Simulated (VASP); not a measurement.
OSZICAR of a VASP run on Ti₂₄O₄₇:

OSZICAR:
```
       N       E                     dE             d eps       ncg     rms          rms(c)
DAV:   1    -0.780206393890E+03   -0.78021E+03   -0.62556E+01   464   0.262E+01    0.215E+01
DAV:   2    -0.776180733860E+03    0.40257E+01   -0.13738E+01   476   0.111E+01    0.600E+00
DAV:   3    -0.776571082105E+03   -0.39035E+00   -0.41609E+00   568   0.535E+00    0.366E+00
DAV:   4    -0.776353879149E+03    0.21720E+00   -0.93453E-01   584   0.244E+00    0.921E-01
DAV:   5    -0.776391811472E+03   -0.37932E-01   -0.18392E-01   560   0.937E-01    0.783E-01
DAV:   6    -0.776379628840E+03    0.12183E-01   -0.61908E-02   552   0.726E-01    0.305E-01
DAV:   7    -0.776381962441E+03   -0.23336E-02   -0.86436E-03   696   0.228E-01    0.277E-01
DAV:   8    -0.776381259667E+03    0.70277E-03   -0.59846E-03   640   0.199E-01    0.826E-02
DAV:   9    -0.776381340088E+03   -0.80420E-04   -0.35448E-04   608   0.590E-02    0.536E-02
DAV:  10    -0.776381322160E+03    0.17928E-04   -0.53809E-04   664   0.574E-02    0.431E-02
DAV:  11    -0.776381323894E+03   -0.17345E-05   -0.28804E-05   412   0.223E-02
   1 F= -.77638132E+03 E0= -.77638132E+03  d E =-.199102E-17
```

**Question.** Which electronic solver shows in the log?

**Answer.** It is blocked Davidson (ALGO = Normal, or the opening steps of other solvers). The INCAR had ALGO = Normal.

**Question.** Can the final energy be trusted as converged?

**Answer.** The run converged. It stopped with EDIFF = 1E-5, NELM = 50 (HSE06 screened hybrid, plane waves, VASP's PBE PAW potentials (set 64)). Only the electrons are converged: this is a single point at fixed ions, with forces of up to 0.5 eV/Å left, so the structure is not relaxed at this level. The cell is charged, with a uniform compensating background. The supercell is sampled at Γ alone, which is coarse: total energies, pressure and levels can be off, energies of defects by several tenths of an eV.

The cell is a supercell of rutile TiO₂ with one oxygen atom removed (an oxygen vacancy), charge +2. The cell's shape comes from a PBE relaxation. The run is not spin-polarised, so no state with unpaired spins was tried.
